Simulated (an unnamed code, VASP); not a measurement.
# MgSc (Mg-Sc stack, (111) layers) in two plane-wave programs, part 2 of 2

One calculation is typed for both programs; each brings its own data sets. How far apart do they land? Of the first pair: The structure shown is the end of the unnamed-code relaxation below.

VASP 6.6.1 and the unnamed code.

So far. Step 3 (VASP: single point, LDA, relaxed cell, pair 1): The run ends at a pressure of -0.04 GPa, with forces up to 0.017 eV/Å.

### Step 6. VASP: single point, LDA, start cell, pair 2

Level of this step: LDA; plane waves and PAW (Mg, Sc_sv) (VASP).

The same cell, functional (in two slightly different forms), mesh and smearing now go to VASP, with its own data sets.

INCAR reads:

```
SYSTEM = MgSc
PREC = Accurate
ENCUT = 520
EDIFF = 1E-06
NELM = 120
ISMEAR = 0
SIGMA = 0.1
LREAL = .FALSE.
ALGO = Normal
GGA = CA
NBANDS = 12
LASPH = .TRUE.
LORBIT = 11
LWAVE = .FALSE.
LCHARG = .FALSE.
ISIF = 2
LDIPOL = .TRUE.
IDIPOL = 3
DIPOL = 0.5 0.5 0.235
LVHAR = .TRUE.
GGA_COMPAT = .FALSE.
NELMDL = -8
KPAR = 2
```

POSCAR reads:

```
MgSc
1.0
    3.2834390000      0.0000000000      0.0000000000
   -1.6417190000      2.8435410000      0.0000000000
    0.0000000000      0.0000000000     29.1618380000
Mg Sc
1 1
Direct
    0.0000000000      0.0000000000      0.1886026525
    0.3333332318      0.6666666667      0.2805351295
```

KPOINTS reads:

```
Automatic mesh
0
Gamma
12 12 1
0 0 0
```

PAW data sets: Mg and Sc_sv (LDA family, release 64).

Command:

```bash
$ mpirun -np 2 vasp_std
```

Numbers of over 12 decimals in the logs are rounded to 6 here.

Log:

```text
[... set-up lines as in an earlier step ...]
 entering main loop
       N       E                     dE             d eps       ncg     rms          rms(c)
DAV:   1     0.102006613713E+03    0.10201E+03   -0.53721E+03   664   0.689E+02
DAV:   2    -0.561346179301E+01   -0.10762E+03   -0.10561E+03   620   0.274E+02
DAV:   3    -0.801384589585E+01   -0.24004E+01   -0.22771E+01   760   0.461E+01
DAV:   4    -0.812003885154E+01   -0.10619E+00   -0.10211E+00   684   0.694E+00
[...]
DAV:  24    -0.709409756509E+01   -0.23787E-05   -0.12307E-07   380   0.304E-03    0.352E-04
DAV:  25    -0.709409906600E+01   -0.15009E-05   -0.46234E-08   332   0.148E-03    0.142E-04
DAV:  26    -0.709409979015E+01   -0.72415E-06   -0.22676E-08   304   0.123E-03
   1 F= -.70940998E+01 E0= -.70792842E+01  d E =-.296312E-01
```

OUTCAR, selected parts (step 6):

```text
  Total       -2.2263218     -2.2263209     -1.0739050     -0.0000004      0.0000000     -0.0000000
  in kB      -13.1007207    -13.1007153     -6.3193603     -0.0000023      0.0000000     -0.0000000
  external PRESSURE =     -10.8402654 kB  Pullay stress =       0.0000000 kB

 POSITION                                       TOTAL-FORCE (eV/Angst)
 -----------------------------------------------------------------------------------
      0.00000      0.00000      5.50000        -0.000000      0.000000      0.397388
     -0.00000      1.89569      8.18092         0.000000     -0.000000     -0.397388
 -----------------------------------------------------------------------------------
    total drift:                                0.000370     -0.000000     -0.000638

  FREE ENERGIE OF THE ION-ELECTRON SYSTEM (eV)
  ---------------------------------------------------
  free  energy   TOTEN  =        -7.0940997902 eV

  energy  without entropy=       -7.0644685614  energy(sigma->0) =       -7.07928418

[... 1 part as in an earlier step ...]

[... 2 further parts left out ...]
[key lines of the parts left out:]
E-fermi :  -2.5859
```

The run ends at a pressure of -1.08 GPa, with forces up to 0.40 eV/Å.

### Step 7. Side by side

What differs besides the data sets and the points named for the pairs above, as far as they apply: the data sets hold 21 valence electrons in the unnamed code (on its PAW soft_1 files) and 13 in VASP. Total energies have different zeros and are not compared.

Forces (eV/Å; atoms numbered as in POSCAR):

```tsv
atom	unnamed code x, y, z	VASP x, y, z
Mg1	0.000, 0.000, 0.382	0.000, 0.000, 0.397
Sc2	0.000, 0.000, -0.382	0.000, 0.000, -0.397
```

The forces differ by 8.8 meV/Å r.m.s., which is 3.8 % of the r.m.s. force of 0.229 eV/Å (both taken over all components). Where the cell holds vacuum, a pressure given here is an average over it and none of the material.

### Step 8. The unnamed code: relaxation, LDA

This run makes the geometry at which the two programs are then compared.

The structure compared here is the end of the unnamed-code relaxation.

This is the run of step 5 again, met here at its other cell.

### Step 9. VASP: single point, LDA, relaxed cell, pair 3

The same cell, functional (in two slightly different forms), mesh and smearing now go to VASP, with its own data sets.

INCAR is that of step 6.

POSCAR reads:

```
MgSc
1.0
    3.0816637189      0.0000000000      0.0000000000
   -1.5408318595      2.6687990665      0.0000000000
    0.0000000000      0.0000000000     29.1618382056
Mg Sc
1 1
Direct
    0.0000000000      0.0000000000      0.1905689117
    0.3333333333      0.6666666667      0.2785688670
```

KPOINTS is that of step 6.

Command:

```bash
$ mpirun -np 2 vasp_std
```

Log:

```text
[... set-up lines as in an earlier step ...]
 entering main loop
       N       E                     dE             d eps       ncg     rms          rms(c)
DAV:   1     0.107167213534E+03    0.10717E+03   -0.56773E+03   656   0.715E+02
DAV:   2    -0.465672508014E+01   -0.11182E+03   -0.10854E+03   568   0.252E+02
DAV:   3    -0.811293426823E+01   -0.34562E+01   -0.33246E+01   720   0.579E+01
DAV:   4    -0.822841112874E+01   -0.11548E+00   -0.10753E+00   676   0.723E+00
[...]
DAV:  24    -0.726897350469E+01   -0.34522E-05   -0.15615E-07   356   0.142E-03    0.207E-04
DAV:  25    -0.726897532128E+01   -0.18166E-05   -0.57169E-08   360   0.136E-03    0.179E-04
DAV:  26    -0.726897618312E+01   -0.86184E-06   -0.33795E-08   348   0.934E-04
   1 F= -.72689762E+01 E0= -.72549485E+01  d E =-.280554E-01
```

Hardware: 2 MPI ranks of Intel Xeon Platinum 8259CL at 2.50GHz (Skylake/Cascade Lake), shared host.

OUTCAR, selected parts (step 9):

```text
  Total       -0.0587142     -0.0587142     -0.0551051      0.0000000      0.0000000      0.0000000
  in kB       -0.3922274     -0.3922274     -0.3681172      0.0000000      0.0000000      0.0000000
  external PRESSURE =      -0.3841907 kB  Pullay stress =       0.0000000 kB

 POSITION                                       TOTAL-FORCE (eV/Angst)
 -----------------------------------------------------------------------------------
      0.00000      0.00000      5.55734         0.000000     -0.000000      0.018345
     -0.00000      1.77920      8.12358        -0.000000      0.000000     -0.018345
 -----------------------------------------------------------------------------------
    total drift:                                0.000000     -0.000000     -0.000474

  FREE ENERGIE OF THE ION-ELECTRON SYSTEM (eV)
  ---------------------------------------------------
  free  energy   TOTEN  =        -7.2689761831 eV

  energy  without entropy=       -7.2409207880  energy(sigma->0) =       -7.25494849

[... 1 part as in an earlier step ...]

[... 2 further parts left out ...]
[key lines of the parts left out:]
E-fermi :  -2.6151
```

The run ends at a pressure of -0.04 GPa, with forces up to 0.018 eV/Å.

### Step 10. Differences

What differs besides the data sets and the points named for the pairs above, as far as they apply: the data sets hold 21 valence electrons in the unnamed code (on its PAW soft_1 files) and 13 in VASP. Total energies have different zeros and are not compared.

The largest component of a force difference here is 18 meV/Å. Where the cell holds vacuum, a pressure given here is an average over it and none of the material.

### Step 11. Outcome

| Item | Value |
| --- | --- |
| r.m.s. force difference (single point, LDA, relaxed cell, pair 1) | 10 meV/Å |
| r.m.s. force difference (single point, LDA, start cell, pair 2) | 3.8 % of the r.m.s. force |
| r.m.s. force difference (single point, LDA, relaxed cell, pair 3) | 10 meV/Å |

What this shows: The r.m.s. force difference is 3.8 % of the r.m.s. force (single point, LDA, start cell, pair 2), beyond the 3 % picked in this series as the mark of a large difference. The data sets hold unlike numbers of valence electrons (21 in the unnamed code and 13 in VASP), so part of the differences may come from the potentials. How closely two codes agree says nothing of how well the functional describes the real material.

[Lines on the potential files, build, host, timing and source positions are cut from VASP's logs without a mark.]

[Logs are printed without paths, hosts, clocks, repeated set-up lines and the standing remarks that a program may print on its own settings, such as how far it seeks lower states.]

[Hosts, paths, dates, database ids (printed as entryN), source tags and the programs' standing remarks are cut or masked in the printed files.]

[VASP runs that did not converge can be left out without a line of their own.]
